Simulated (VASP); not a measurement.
# TePd (P-6m2) in VASP: single point with PBE0

Aim: the single point of TePd with PBE0.

Program: VASP 6.6.1. These are calculated values, not measurements. Logs are shortened: lines on timing, memory, paths and dates and some standing lists are left out, and cuts for length are marked.

### 1 The cell of the first run

Symmetry: P-6m2, No. 187, hexagonal system. The conventional cell has a = 4.035 Å, b = 4.035 Å, c = 3.938 Å, α = 90.00°, β = 90.00°, γ = 120.00°. Pd (site symmetry -6m2) has 6 Te at 3.05 Å and 2 Pd at 3.94 Å within 4.0 Å. Within 4.0 Å of Te (site symmetry -6m2) lie 6 Pd at 3.05 Å and 2 Te at 3.94 Å.

### 2 Single point, PBE0, non-collinear spin, zero start, spin-orbit coupling

Input file POSCAR:

```
TePd
1.0
    4.0347723400      0.0000000000      0.0000000000
   -2.0173861700      3.4942153400      0.0000000000
    0.0000000000      0.0000000000      3.9377379000
Pd Te
1 1
Direct
    0.0000000000      0.0000000000      0.0000000000
    0.6666666667      0.3333333333      0.5000000000
```

Input file INCAR.step1:

```
SYSTEM = TePd
PREC = Accurate
ENCUT = 400
EDIFF = 1E-5
ISMEAR = -1
SIGMA = 0.05
LREAL = .False.
LASPH = .True.
NELM = 200
ALGO = Normal
ISIF = 2
LWAVE = .True.
MAGMOM = 0 0 0 0 0 0
LORBIT = 11
LSORBIT = .True.
GGA_COMPAT = .False.
LORBMOM = .True.
LMAXMIX = 4
GGA = PE
NBANDS = 28
```

Input file INCAR.step2:

```
SYSTEM = TePd
PREC = Accurate
ENCUT = 400
EDIFF = 1E-6
ISMEAR = -1
SIGMA = 0.05
LREAL = .False.
LASPH = .True.
NELM = 200
ALGO = Normal
ISIF = 2
LWAVE = .False.
LCHARG = .True.
MAGMOM = 0 0 0 0 0 0
LORBIT = 11
LSORBIT = .True.
GGA_COMPAT = .False.
LORBMOM = .True.
LMAXMIX = 4
GGA = PE
LHFCALC = .True.
AEXX = 0.25
PRECFOCK = Normal
LVHAR = .True.
ISTART = 1
NBANDS = 28
```

Input file KPOINTS:

```
Automatic mesh
0
Gamma
  4 4 3
  0 0 0
```

Potentials or basis: VASP PAW PBE potentials, release 64 (Pd, Te).

The run is started by

```sh
cat potpaw_PBE.64/Pd/POTCAR potpaw_PBE.64/Te/POTCAR > POTCAR
cp INCAR.step1 INCAR
mpirun -np 1 vasp_ncl > vasp.out
cp INCAR.step2 INCAR
mpirun -np 1 vasp_ncl > vasp.out
```

OUTCAR:

```text
SYSTEM = TePd
   PREC = Accurate
   ENCUT = 400
   EDIFF = 1E-6
   ISMEAR = -1
   LREAL = .False.
   LASPH = .True.
   NELM = 200
   ISIF = 2
   LORBIT = 11
   LSORBIT = .True.
   GGA = PE
   LHFCALC = .True.
   AEXX = 0.25
   PRECFOCK = Normal
   ISTART = 1

 ion  position               nearest neighbor table
   1  0.000  0.000  0.000-   2 3.05   2 3.05   2 3.05   2 3.05   2 3.05   2 3.05
   2  0.667  0.333  0.500-   1 3.05   1 3.05   1 3.05   1 3.05   1 3.05   1 3.05

  LATTYP: Found a hexagonal cell.
 ALAT       =     4.0347723400
 C/A-ratio  =     0.9759504547

  Lattice vectors:

 A1 = (   4.0347723400,   0.0000000000,   0.0000000000)
 A2 = (  -2.0173861700,   3.4942153400,   0.0000000000)
 A3 = (   0.0000000000,   0.0000000000,   3.9377379000)

Analysis of symmetry for initial positions (statically):
=====================================================================
 Subroutine PRICEL returns:
 Original cell was already a primitive cell.

 Routine SETGRP: Setting up the symmetry group for a
 hexagonal supercell.

 Subroutine GETGRP returns: Found 12 space group operations
 (whereof 12 operations were pure point group operations)
 out of a pool of 24 trial point group operations.

The static configuration has the point symmetry D_3h.

Analysis of symmetry for dynamics (positions and initial velocities):
=====================================================================
 Subroutine PRICEL returns:
 Original cell was already a primitive cell.

 Routine SETGRP: Setting up the symmetry group for a
 hexagonal supercell.

 Subroutine GETGRP returns: Found 12 space group operations
 (whereof 12 operations were pure point group operations)
 out of a pool of 24 trial point group operations.

The dynamic configuration has the point symmetry D_3h.

Analysis of structural, dynamic, and magnetic symmetry:
=====================================================================
 Subroutine PRICEL returns:
 Original cell was already a primitive cell.

 Routine SETGRP: Setting up the symmetry group for a
 hexagonal supercell.

 Subroutine GETGRP returns: Found 12 space group operations
 (whereof 12 operations were pure point group operations)
 out of a pool of 24 trial point group operations.

The overall configuration has the point symmetry D_3h.

 Subroutine INISYM returns: Found 12 space group operations
 (whereof 12 operations are pure point group operations),
 and found     1 'primitive' translations

----------------------------------------------------------------------------------------

                                     Primitive cell

  volume of cell :      55.5157

  direct lattice vectors                    reciprocal lattice vectors
     4.034772340  0.000000000  0.000000000     0.247845458  0.143093642  0.000000000
    -2.017386170  3.494215340  0.000000000     0.000000000  0.286187285  0.000000000
     0.000000000  0.000000000  3.937737900     0.000000000  0.000000000  0.253952910

  length of vectors
     4.034772340  4.034772336  3.937737900     0.286187284  0.286187285  0.253952910

  position of ions in fractional coordinates (direct lattice)
     0.000000000  0.000000000  0.000000000
     0.666666667  0.333333333  0.500000000

  ion indices of the primitive-cell ions
   primitive index   ion index
                 1           1
                 2           2

----------------------------------------------------------------------------------------

 KPOINTS: Automatic mesh

Automatic generation of k-mesh.
 Grid dimensions read from file:
 generate k-points for:    4    4    3

 Generating k-lattice:

  Cartesian coordinates                     Fractional coordinates (reciprocal lattice)
     0.061961365  0.035773411  0.000000000     0.250000000  0.000000000  0.000000000
     0.000000000  0.071546821  0.000000000     0.000000000  0.250000000  0.000000000
     0.000000000  0.000000000  0.084650970     0.000000000  0.000000000  0.333333333
[... 88 lines left out ...]

 number of electron      15.9999997 magnetization      -0.0000000     -0.0000000     -0.0000000

 Free energy of the ion-electron system (eV)
  ---------------------------------------------------
  ext. energy  EPLUGINS =         0.00000000
  ---------------------------------------------------
  free energy    TOTEN  =       -11.14793694 eV

  energy without entropy =      -11.13926992  energy(sigma->0) =      -11.14360343

 E-fermi :   5.2668     XC(G=0):  -7.7582

 val. band max:        4.5396741354   @ k =   0.2500  -0.0000   0.0000
 cond. band min:       5.2667954130   @ k =   0.2500   0.2500   0.3333
 fundamental gap:      0.7271212776
 Fermi energy:         5.2667920787

 k-point     1 :       0.0000    0.0000    0.0000
  band No.  band energies     occupation
      1      -8.3365      1.00000
      2      -8.3365      1.00000
      3       1.4098      1.00000
      4       1.4098      1.00000
      5       1.4268      1.00000
      6       1.4268      1.00000
[... 299 lines left out ...]
     27      16.7421      0.00000
     28      16.8452      0.00000

------------------------ aborting loop because EDIFF is reached ----------------------------------------

  FORCE on cell =-STRESS in cart. coord.  units (eV):
  Direction    XX          YY          ZZ          XY          YZ          ZX
  --------------------------------------------------------------------------------------
  -------------------------------------------------------------------------------------
  Total       -3.8156148     -3.8156148     -6.4522403      0.0000000      0.0000000     -0.0000000
  in kB     -110.1183272   -110.1183269   -186.2111178      0.0000000      0.0000000     -0.0000000
  external PRESSURE =    -135.4825907 kB  Pullay stress =       0.0000000 kB

 VOLUME and BASIS-vectors are now :
 -----------------------------------------------------------------------------
  energy-cutoff  :      400.00
  volume of cell :       55.52
      direct lattice vectors                 reciprocal lattice vectors
     4.034772340  0.000000000  0.000000000     0.247845458  0.143093642  0.000000000
    -2.017386170  3.494215340  0.000000000     0.000000000  0.286187285  0.000000000
     0.000000000  0.000000000  3.937737900     0.000000000  0.000000000  0.253952910

 POSITION                                       TOTAL-FORCE (eV/Angst)
 -----------------------------------------------------------------------------------
      0.00000      0.00000      0.00000         0.000000     -0.000000      0.000000
      2.01739      1.16474      1.96887        -0.000000      0.000000      0.000000
 -----------------------------------------------------------------------------------
    total drift:                                0.000001      0.000000     -0.000000

  FREE ENERGIE OF THE ION-ELECTRON SYSTEM (eV)
  ---------------------------------------------------
  free  energy   TOTEN  =       -11.1479369354 eV

  energy  without entropy=      -11.1392699200  energy(sigma->0) =      -11.14360343

 orbital moment (x)

 # of ion     p       d       tot
 ----------------------------------------
  1         0.000   0.000   0.000
  2        -0.000   0.000   0.000
 ----------------------------------------
           -0.000   0.000   0.000

 orbital moment (y)

 # of ion     p       d       tot
 ----------------------------------------
  1         0.000   0.000   0.000
  2        -0.000   0.000   0.000
 ----------------------------------------
            0.000   0.000   0.000

 orbital moment (z)

 # of ion     p       d       tot
 ----------------------------------------
  1        -0.000  -0.000  -0.000
  2        -0.000   0.000  -0.000
 ----------------------------------------
           -0.000  -0.000  -0.000

 Spin-Orbit-Coupling matrix elements

 Ion:    1  E_soc:     -0.0540964
 l=   1
     0.0000000    -0.0016997    -0.0008532
    -0.0016997     0.0000000    -0.0016997
    -0.0008532    -0.0016997     0.0000000
 l=   2
     0.0000000    -0.0017947     0.0000000    -0.0017947    -0.0044840
    -0.0017947     0.0000000    -0.0066902     0.0022476    -0.0017947
     0.0000000    -0.0066902     0.0000000    -0.0066902     0.0000000
    -0.0017947     0.0022476    -0.0066902     0.0000000    -0.0017947
    -0.0044840    -0.0017947     0.0000000    -0.0017947     0.0000000
 l=   3
     0.0000000     0.0000000     0.0000000     0.0000000     0.0000000     0.0000000     0.0000000
     0.0000000     0.0000000     0.0000000     0.0000000     0.0000000     0.0000000     0.0000000
     0.0000000     0.0000000     0.0000000     0.0000000     0.0000000     0.0000000     0.0000000
     0.0000000     0.0000000     0.0000000     0.0000000     0.0000000     0.0000000     0.0000000
     0.0000000     0.0000000     0.0000000     0.0000000     0.0000000     0.0000000     0.0000000
     0.0000000     0.0000000     0.0000000     0.0000000     0.0000000     0.0000000     0.0000000
     0.0000000     0.0000000     0.0000000     0.0000000     0.0000000     0.0000000     0.0000000

 Ion:    2  E_soc:     -0.2832825
 l=   1
     0.0000000    -0.0480036    -0.0452410
    -0.0480036     0.0000000    -0.0480035
    -0.0452410    -0.0480035     0.0000000
 l=   2
     0.0000000    -0.0000261     0.0000000    -0.0000261    -0.0000585
    -0.0000261     0.0000000    -0.0000849    -0.0000602    -0.0000261
     0.0000000    -0.0000849     0.0000000    -0.0000849     0.0000000
    -0.0000261    -0.0000602    -0.0000849     0.0000000    -0.0000261
    -0.0000585    -0.0000261     0.0000000    -0.0000261     0.0000000
 l=   3
     0.0000000     0.0000000     0.0000000     0.0000000     0.0000000     0.0000000     0.0000000
     0.0000000     0.0000000     0.0000000     0.0000000     0.0000000     0.0000000     0.0000000
     0.0000000     0.0000000     0.0000000     0.0000000     0.0000000     0.0000000     0.0000000
     0.0000000     0.0000000     0.0000000     0.0000000     0.0000000     0.0000000     0.0000000
     0.0000000     0.0000000     0.0000000     0.0000000     0.0000000     0.0000000     0.0000000
     0.0000000     0.0000000     0.0000000     0.0000000     0.0000000     0.0000000     0.0000000
     0.0000000     0.0000000     0.0000000     0.0000000     0.0000000     0.0000000     0.0000000

 total charge

# of ion       s       p       d       tot
------------------------------------------
    1        0.302   0.202   8.693   9.197
    2        1.378   1.834   0.033   3.245
--------------------------------------------------
tot          1.680   2.036   8.726  12.442

 magnetization (x)

# of ion       s       p       d       tot
------------------------------------------
    1        0.000   0.000  -0.000  -0.000
    2       -0.000   0.000   0.000   0.000
--------------------------------------------------
tot         -0.000   0.000  -0.000   0.000

 magnetization (y)

# of ion       s       p       d       tot
------------------------------------------
    1        0.000  -0.000   0.000  -0.000
    2       -0.000   0.000   0.000   0.000
--------------------------------------------------
tot         -0.000   0.000   0.000   0.000

 magnetization (z)

# of ion       s       p       d       tot
------------------------------------------
    1        0.000   0.000  -0.000  -0.000
    2        0.000   0.000   0.000   0.000
--------------------------------------------------
tot          0.000   0.000  -0.000  -0.000
```

It took 16 min on 1 thread of Intel Xeon Platinum 8559C (Emerald Rapids), shared host; peak memory 0.25 GiB.

What came out:

```
Free energy                                           : -11.1479 eV
Pressure                                              : -13.5 GPa
Net moment                                            : 0.00 μB per cell
Valence electrons inside the program's atomic spheres : Pd 9.20; Te 3.25
```

Moments on the atoms (μB; x, y, z):
```
Pd  0.00 0.00 0.00
Te  0.00 0.00 0.00
```

Caveat: the k points lie up to 0.53 Å⁻¹ apart; the PAW data sets were made with another functional, which shifts forces and pressure a little.
